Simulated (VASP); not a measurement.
Output of a VASP run:

File OSZICAR:
```
       N       E                     dE             d eps       ncg     rms          rms(c)
DAV:   1    -0.208825581788E+02   -0.20883E+02   -0.42254E-01  1065   0.595E+00    0.234E+00
DAV:   2    -0.208786344062E+02    0.39238E-02   -0.21335E-02  1115   0.182E+00    0.125E+00
DAV:   3    -0.208779230255E+02    0.71138E-03   -0.45888E-03  1130   0.679E-01    0.637E-01
DAV:   4    -0.208774569135E+02    0.46611E-03   -0.55309E-04  1090   0.149E-01    0.336E-01
DAV:   5    -0.208773720042E+02    0.84909E-04   -0.26640E-04  1095   0.920E-02    0.172E-01
DAV:   6    -0.208773593180E+02    0.12686E-04   -0.40272E-05  1170   0.548E-02    0.851E-02
DAV:   7    -0.208773544523E+02    0.48657E-05   -0.11113E-05  1150   0.294E-02    0.431E-02
DAV:   8    -0.208773539933E+02    0.45896E-06   -0.13746E-06   761   0.959E-03
   1 F= -.20877354E+02 E0= -.20876699E+02  d E =-.131082E-02
       N       E                     dE             ncg
       N       E                     dE             ncg
```

File OUTCAR:
```
------------------------ aborting loop because EDIFF is reached ----------------------------------------
  FORCE on cell =-STRESS in cart. coord.  units (eV):
  Direction    XX          YY          ZZ          XY          YZ          ZX
  --------------------------------------------------------------------------------------
  Total       -1.4239394     -1.4239400     -1.1512680      0.0000002      0.0000000     -0.0000000
  in kB      -78.6567553    -78.6567931    -63.5947070      0.0000130      0.0000000     -0.0000000
  external PRESSURE =     -73.6360851 kB  Pullay stress =       0.0000000 kB
  volume of cell :       29.00
      direct lattice vectors                 reciprocal lattice vectors
     3.238363631  0.000000015  0.000000000     0.308797934  0.178284580  0.000000000
    -1.619182290  2.804505839  0.000000000    -0.000000002  0.356569055  0.000000000
     0.000000000  0.000000000  3.193626213     0.000000000  0.000000000  0.313123682
  FREE ENERGIE OF THE ION-ELECTRON SYSTEM (eV)
  ---------------------------------------------------
  free  energy   TOTEN  =       -20.8773539933 eV

  energy  without entropy=      -20.8760431747  energy(sigma->0) =      -20.87669858

  exchange ACFDT corr.  =         0.00000000  see jH, gK, PRB 81, 115126
```
(Selected blocks of OUTCAR.)

### POSCAR
```
MoP
1
    3.2383636315     0.0000000145     0.0000000000
   -1.6191822905     2.8045058389     0.0000000000
    0.0000000000     0.0000000000     3.1936262131
Mo P
1 1
Direct
  0.0000000000   0.0000000000   0.0000000000
  0.6666670000   0.3333330000   0.5000000000
```

### Question
Write an INCAR and KPOINTS that could have produced this output.

### Answer
Several could match; the one computed here: the input of the run itself, HSE06 screened hybrid, plane waves, VASP's PBE PAW potentials (set 64).

KPOINTS_OPT:
```
k-points along high-symmetry lines
7
Line-mode
Reciprocal
  0.000000   0.000000   0.000000 ! GAMMA
  0.500000   0.000000   0.000000 ! M

  0.500000   0.000000   0.000000 ! M
  0.333333   0.333333   0.000000 ! K

  0.333333   0.333333   0.000000 ! K
  0.000000   0.000000   0.000000 ! GAMMA

  0.000000   0.000000   0.000000 ! GAMMA
  0.000000   0.000000   0.500000 ! A

  0.000000   0.000000   0.500000 ! A
  0.500000   0.000000   0.500000 ! L

  0.500000   0.000000   0.500000 ! L
  0.333333   0.333333   0.500000 ! H

  0.333333   0.333333   0.500000 ! H
  0.000000   0.000000   0.500000 ! A

  0.500000   0.000000   0.500000 ! L
  0.500000   0.000000   0.000000 ! M

  0.333333   0.333333   0.500000 ! H
  0.333333   0.333333   0.000000 ! K
```

### INCAR
```
SYSTEM=MoP
PREC=Accurate; ENCUT=400; LREAL=.FALSE.
LASPH=.TRUE.; ISYM=3
EDIFF=1E-6; NELM=60; ALGO=Normal
LMAXMIX=4
ISMEAR=0; SIGMA=0.05
GGA=PE; LHFCALC=.TRUE.; AEXX=0.25
HFSCREEN=0.2; PRECFOCK=Fast
ISIF=2
LWAVE=.FALSE.; LCHARG=.FALSE.
```

File KPOINTS:
```
Automatic mesh
0
Gamma
8 8 6
0 0 0
```

POTCAR, in this order: Mo_sv P (PBE.64 set). Program: vasp_std. Read from the step before: WAVECAR.

The structure was generated: MoP was put into the WC type (P-6m2), which need not be its known phase. It was relaxed first, which changed the volume by -6 %. The k-mesh is coarse (spacing up to 0.33 per Å, 2π included), so the numbers may not be converged in it. The cell's shape comes from a PBE relaxation. The electron count is odd and the run is not spin-polarised, which forces a metal.
